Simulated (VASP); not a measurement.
OSZICAR of a VASP run on CH₄:

### OSZICAR
```
       N       E                     dE             d eps       ncg     rms          rms(c)
DAV:   1     0.696028448180E+02    0.69603E+02   -0.13590E+03    16   0.399E+02
DAV:   2     0.111908138545E+02   -0.58412E+02   -0.58412E+02    32   0.436E+01
DAV:   3    -0.258408305538E+02   -0.37032E+02   -0.37032E+02    24   0.762E+01
DAV:   4    -0.276359544502E+02   -0.17951E+01   -0.17951E+01    16   0.261E+01
DAV:   5    -0.276808839003E+02   -0.44929E-01   -0.44929E-01    32   0.469E+00    0.887E+00
DAV:   6    -0.246998104650E+02    0.29811E+01   -0.90729E+00    24   0.172E+01    0.453E+00
DAV:   7    -0.242049804367E+02    0.49483E+00   -0.74417E-01    24   0.466E+00    0.232E+00
DAV:   8    -0.240377203886E+02    0.16726E+00   -0.17729E-01    16   0.274E+00    0.269E-01
DAV:   9    -0.240304543730E+02    0.72660E-02   -0.33132E-03    16   0.419E-01    0.170E-01
DAV:  10    -0.240195901226E+02    0.10864E-01   -0.70601E-03    32   0.531E-01    0.638E-02
DAV:  11    -0.240271401533E+02   -0.75500E-02   -0.23309E-03    16   0.240E-01    0.577E-02
DAV:  12    -0.240301488826E+02   -0.30087E-02   -0.31897E-04    16   0.115E-01    0.238E-02
DAV:  13    -0.240342839216E+02   -0.41350E-02   -0.11034E-03    16   0.176E-01    0.171E-02
DAV:  14    -0.240346761619E+02   -0.39224E-03   -0.64027E-05    24   0.438E-02    0.708E-03
DAV:  15    -0.240350778783E+02   -0.40172E-03   -0.33761E-05    16   0.313E-02    0.587E-03
DAV:  16    -0.240351676615E+02   -0.89783E-04   -0.47309E-06    16   0.141E-02    0.392E-03
DAV:  17    -0.240352388790E+02   -0.71217E-04   -0.29113E-06    16   0.995E-03    0.167E-03
DAV:  18    -0.240352521573E+02   -0.13278E-04   -0.41556E-07    16   0.375E-03    0.680E-04
DAV:  19    -0.240352598668E+02   -0.77094E-05   -0.25638E-07    16   0.268E-03
   1 F= -.24067587E+02 E0= -.24067587E+02  d E =-.240676E+02
       N       E                     dE             d eps       ncg     rms          rms(c)
DAV:   1    -0.240392863127E+02   -0.40342E-02   -0.20930E-01    16   0.408E+00    0.257E-01
DAV:   2    -0.240371589467E+02    0.21274E-02   -0.54449E-03    16   0.506E-01    0.109E-01
DAV:   3    -0.240370349769E+02    0.12397E-03   -0.35771E-03    24   0.353E-01    0.651E-02
DAV:   4    -0.240370217658E+02    0.13211E-04   -0.68168E-06    16   0.218E-02    0.617E-02
DAV:   5    -0.240370210294E+02    0.73640E-06   -0.44955E-04    16   0.132E-01    0.379E-02
DAV:   6    -0.240370182788E+02    0.27506E-05   -0.13909E-05    16   0.294E-02
   2 F= -.24069330E+02 E0= -.24069330E+02  d E =-.174347E-02
       N       E                     dE             d eps       ncg     rms          rms(c)
DAV:   1    -0.240382803581E+02   -0.12593E-02   -0.29830E-02    16   0.153E+00    0.952E-02
DAV:   2    -0.240379955382E+02    0.28482E-03   -0.71653E-04    16   0.187E-01    0.420E-02
DAV:   3    -0.240379817102E+02    0.13828E-04   -0.53898E-04    16   0.136E-01    0.244E-02
DAV:   4    -0.240379798170E+02    0.18932E-05   -0.46010E-06    24   0.204E-02
   3 F= -.24070297E+02 E0= -.24070297E+02  d E =-.271055E-02
```

Which electronic solver shows in the log?

It is blocked Davidson (ALGO = Normal, or the opening steps of other solvers). The INCAR had ALGO = Normal.

Can the final energy be trusted as converged?

The run converged. It stopped with EDIFF = 1E-5, NELM = 100, NSW = 70 and EDIFFG = -0.03 after 3 ionic steps (PBE GGA with D3 dispersion (Becke-Johnson damping), plane waves, VASP's PBE PAW potentials (set 64)).

The cell is a molecule in a box.
